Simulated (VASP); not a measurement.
Computed with RPBE GGA, VASP's PBE PAW potentials (set 64) (plane waves; VASP 6.6.1).

A VASP calculation is set up with these files.

**INCAR**
```
ISPIN = 2   # spin-polarised
LCHARG = .FALSE.
PREC = Normal
SYSTEM = Ag atom
MAGMOM = 1
NELM = 200   # most electronic steps
GGA = RP
SIGMA = 0.01
ENCUT = 520   # plane-wave cut-off (eV)
ISMEAR = 0   # Gaussian
ALGO = All   # all-band CG
LREAL = .FALSE.   # projection in real space or not
ISYM = 0
LASPH = .TRUE.   # aspherical one-centre terms
EDIFF = 1E-6
NUPDOWN = 1
LWAVE = .FALSE.
LMAXMIX = 4
LORBIT = 10
```

**KPOINTS**
```
K-points
0
G
 1 1 1
0 0 0
```

POSCAR:
```
Ag atom
1
   12.0000000000     0.0000000000     0.0000000000
    0.0000000000    12.5000000000     0.0000000000
    0.0000000000     0.0000000000    13.0000000000
Ag
1
Direct
  0.0000000000   0.0000000000   0.0000000000
```

POTCAR, in this order: Ag (PBE.64 set). Program: vasp_gam. Read from the step before: WAVECAR.

Output

**OSZICAR**
```
       N       E                     dE             d eps       ncg     rms           ort
SDA:   1    -0.189701540166E+00   -0.18970E+00    0.00000E+00    10   0.828E-02   0.000E+00
CGA:   2    -0.191696313753E+00   -0.19948E-02   -0.19979E-02    10   0.220E-02  -0.806E-04
CGA:   3    -0.192165996915E+00   -0.46968E-03   -0.46953E-03    10   0.235E-03   0.170E-04
CGA:   4    -0.192275504271E+00   -0.10951E-03   -0.11013E-03    10   0.579E-04  -0.251E-05
CGA:   5    -0.192300530291E+00   -0.25026E-04   -0.26052E-04    10   0.257E-04  -0.453E-05
CGA:   6    -0.192305948586E+00   -0.54183E-05   -0.54715E-05    10   0.602E-05   0.235E-05
CGA:   7    -0.192308284660E+00   -0.23361E-05   -0.24147E-05    10   0.150E-05  -0.678E-06
CGA:   8    -0.192308959545E+00   -0.67489E-06   -0.67856E-06    10   0.887E-06  -0.321E-06
   1 F= -.19230896E+00 E0= -.19230896E+00  d E =-.236677E-13  mag=     1.0000
```

**OUTCAR**
```
------------------------ aborting loop because EDIFF is reached ----------------------------------------
  FORCE on cell =-STRESS in cart. coord.  units (eV):
  Direction    XX          YY          ZZ          XY          YZ          ZX
  --------------------------------------------------------------------------------------
  Total       -0.0090984     -0.0050989     -0.0069145      0.0000000     -0.0000000     -0.0000000
  in kB       -0.0074755     -0.0041894     -0.0056811      0.0000000     -0.0000000     -0.0000000
  external PRESSURE =      -0.0057820 kB  Pullay stress =       0.0000000 kB
  volume of cell :     1950.00
      direct lattice vectors                 reciprocal lattice vectors
    12.000000000  0.000000000  0.000000000     0.083333333  0.000000000  0.000000000
     0.000000000 12.500000000  0.000000000     0.000000000  0.080000000  0.000000000
     0.000000000  0.000000000 13.000000000     0.000000000  0.000000000  0.076923077
 POSITION                                       TOTAL-FORCE (eV/Angst)
 -----------------------------------------------------------------------------------
      0.00000      0.00000      0.00000        -0.000000     -0.000000     -0.000000
 -----------------------------------------------------------------------------------
    total drift:                               -0.000000     -0.000000     -0.000000
  FREE ENERGIE OF THE ION-ELECTRON SYSTEM (eV)
  ---------------------------------------------------
  free  energy   TOTEN  =        -0.1923089595 eV

  energy  without entropy=       -0.1923089595  energy(sigma->0) =       -0.19230896

 total charge

# of ion       s       p       d       tot
------------------------------------------
    1        0.368   0.000   9.342   9.710

 magnetization (x)

# of ion       s       p       d       tot
------------------------------------------
    1        0.368   0.000  -0.022   0.346
```
(Selected blocks of OUTCAR.)

The atom is in its ground configuration, with a full 4d shell and one unpaired 5s electron.

The cell is a free atom in a box.
